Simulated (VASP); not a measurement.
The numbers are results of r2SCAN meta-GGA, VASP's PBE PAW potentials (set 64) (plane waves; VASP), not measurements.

VASP input:

File KPOINTS:
```
Automatic
0
G
 5 3 1
0 0 0
```

**INCAR**
```
SYSTEM  =  SnTe(110) slab
PREC  =  Normal; ENCUT  =  400; LREAL  =  .FALSE.
LASPH  =  .TRUE.
EDIFF  =  1E-6; NELM  =  100; NELMIN  =  4
ALGO  =  Normal; LMAXMIX  =  4; LMIXTAU  =  .TRUE.
ISMEAR  =  0; SIGMA  =  0.05
METAGGA  =  R2SCAN
LWAVE  =  .FALSE.; LCHARG  =  .FALSE.; LORBIT  =  11
LVHAR  =  .TRUE.
DIPOL  =  0.5 0.5 0.5
LDIPOL  =  .TRUE.; IDIPOL  =  3
```

**POSCAR**
```
SnTe(110) slab
1
    4.5043447066     0.0000000000     0.0000000000
    0.0000000000     6.3701051700     0.0000000000
    0.0000000000     0.0000000000    28.6319546183
Sn Te
6 6
Direct
  0.0000000000   0.0000000000   0.3082192366
  0.5000000000   0.5000000000   0.3741187552
  0.0000000000   0.0000000000   0.4653910705
  0.5000000000   0.5000000000   0.5346089295
  0.0000000000   0.0000000000   0.6258812448
  0.5000000000   0.5000000000   0.6917807634
  0.5000000000   0.0000000000   0.3771149135
  0.0000000000   0.5000000000   0.3051864089
  0.5000000000   0.0000000000   0.5361839066
  0.0000000000   0.5000000000   0.4638160934
  0.5000000000   0.0000000000   0.6948135911
  0.0000000000   0.5000000000   0.6228850865
```

POTCAR, in this order: Sn_d Te (PBE.64 set). Program: vasp_std. Read from the step before: WAVECAR.

The resulting files:

OUTCAR:
```
 ion  position               nearest neighbor table
   1  0.000  0.000  0.308-   7 2.99   7 2.99   8 3.19   8 3.19
   2  0.500  0.500  0.374-   8 2.99   8 2.99   7 3.19   7 3.19  10 3.42  10 3.42
   3  0.000  0.000  0.465-   9 3.03   9 3.03  10 3.19  10 3.19   7 3.39   7 3.39
   4  0.500  0.500  0.535-  10 3.03  10 3.03   9 3.19   9 3.19  12 3.39  12 3.39
   5  0.000  0.000  0.626-  11 2.99  11 2.99  12 3.19  12 3.19   9 3.42   9 3.42
   6  0.500  0.500  0.692-  12 2.99  12 2.99  11 3.19  11 3.19
   7  0.500  0.000  0.377-   1 2.99   1 2.99   2 3.19   2 3.19   3 3.39   3 3.39
   8  0.000  0.500  0.305-   2 2.99   2 2.99   1 3.19   1 3.19
   9  0.500  0.000  0.536-   3 3.03   3 3.03   4 3.19   4 3.19   5 3.42   5 3.42
  10  0.000  0.500  0.464-   4 3.03   4 3.03   3 3.19   3 3.19   2 3.42   2 3.42
  11  0.500  0.000  0.695-   5 2.99   5 2.99   6 3.19   6 3.19
  12  0.000  0.500  0.623-   6 2.99   6 2.99   5 3.19   5 3.19   4 3.39   4 3.39
  LATTYP: Found a simple orthorhombic cell.
 ALAT       =     4.5043447066
 B/A-ratio  =     1.4142135172
 C/A-ratio  =     6.3565194236
 Subroutine PRICEL returns:
 Original cell was already a primitive cell.
 Subroutine GETGRP returns: Found  8 space group operations
The static configuration has the point symmetry C_2v.
 The point group associated with its full space group is D_2h.
The dynamic configuration has the point symmetry C_2v.
 Subroutine INISYM returns: Found  8 space group operations
 Subroutine IBZKPT returns following result:
...
```

File OSZICAR:
```
       N       E                     dE             d eps       ncg     rms          rms(c)
DAV:   1    -0.303378340218E+03   -0.30338E+03   -0.42064E-05   976   0.297E-02    0.853E-03
DAV:   2    -0.303378339185E+03    0.10334E-05   -0.62349E-06   768   0.124E-02    0.242E-03
DAV:   3    -0.303378339669E+03   -0.48445E-06   -0.18819E-06   656   0.544E-03    0.132E-03
DAV:   4    -0.303378339528E+03    0.14163E-06   -0.86709E-07   560   0.514E-03
   1 F= -.30337834E+03 E0= -.30337834E+03  d E =-.176855E-17
```

File OUTCAR:
```
------------------------ aborting loop because EDIFF is reached ----------------------------------------
  FORCE on cell =-STRESS in cart. coord.  units (eV):
  Direction    XX          YY          ZZ          XY          YZ          ZX
  --------------------------------------------------------------------------------------
  Total       -0.7268134     -0.5877295      2.1327745      0.0000000      0.0000000      0.0000000
  in kB       -1.4174388     -1.1461959      4.1593579      0.0000000      0.0000000      0.0000000
  external PRESSURE =       0.5319077 kB  Pullay stress =       0.0000000 kB
  volume of cell :      821.54
      direct lattice vectors                 reciprocal lattice vectors
     4.504344707  0.000000000  0.000000000     0.222007876  0.000000000  0.000000000
     0.000000000  6.370105170  0.000000000     0.000000000  0.156983279  0.000000000
     0.000000000  0.000000000 28.631954618     0.000000000  0.000000000  0.034926012
 POSITION                                       TOTAL-FORCE (eV/Angst)
 -----------------------------------------------------------------------------------
      0.00000      0.00000      8.82492         0.000000      0.000000     -0.063143
      2.25217      3.18505     10.71175         0.000000      0.000000     -0.068268
      0.00000      0.00000     13.32506         0.000000      0.000000      0.156536
      2.25217      3.18505     15.30690         0.000000      0.000000     -0.156536
      0.00000      0.00000     17.92020         0.000000      0.000000      0.068268
      2.25217      3.18505     19.80704         0.000000      0.000000      0.063143
      2.25217      0.00000     10.79754         0.000000      0.000000      0.056280
      0.00000      3.18505      8.73808         0.000000      0.000000     -0.159900
      2.25217      0.00000     15.35199         0.000000      0.000000      0.055853
      0.00000      3.18505     13.27996         0.000000      0.000000     -0.055853
      2.25217      0.00000     19.89387         0.000000      0.000000      0.159900
      0.00000      3.18505     17.83442         0.000000      0.000000     -0.056280
 -----------------------------------------------------------------------------------
    total drift:                                0.000000     -0.000000      0.000000
  FREE ENERGIE OF THE ION-ELECTRON SYSTEM (eV)
  ---------------------------------------------------
  free  energy   TOTEN  =      -303.3783395278 eV

  energy  without entropy=     -303.3783395278  energy(sigma->0) =     -303.37833953

 total charge

# of ion       s       p       d       tot
------------------------------------------
    1        1.326   0.781   9.963  12.070
    2        1.337   0.774   9.979  12.091
    3        1.337   0.764   9.976  12.077
    4        1.337   0.764   9.976  12.077
    5        1.337   0.774   9.979  12.091
    6        1.326   0.781   9.963  12.070
    7        1.381   2.008   0.030   3.420
    8        1.387   2.011   0.021   3.419
    9        1.386   2.004   0.028   3.418
   10        1.386   2.004   0.028   3.418
   11        1.387   2.011   0.021   3.419
   12        1.381   2.008   0.030   3.420
--------------------------------------------------
tot         16.306  16.686  59.995  92.987
```
(Selected blocks of OUTCAR.)

This is a single-point run with the atoms held fixed. Its electronic loop converged, but the geometry is not relaxed at this level: forces of up to 0.16 eV/Å remain.

The cell is a thin slab with vacuum, built from SnTe (rock salt, which distorts at low temperature): (110) face.
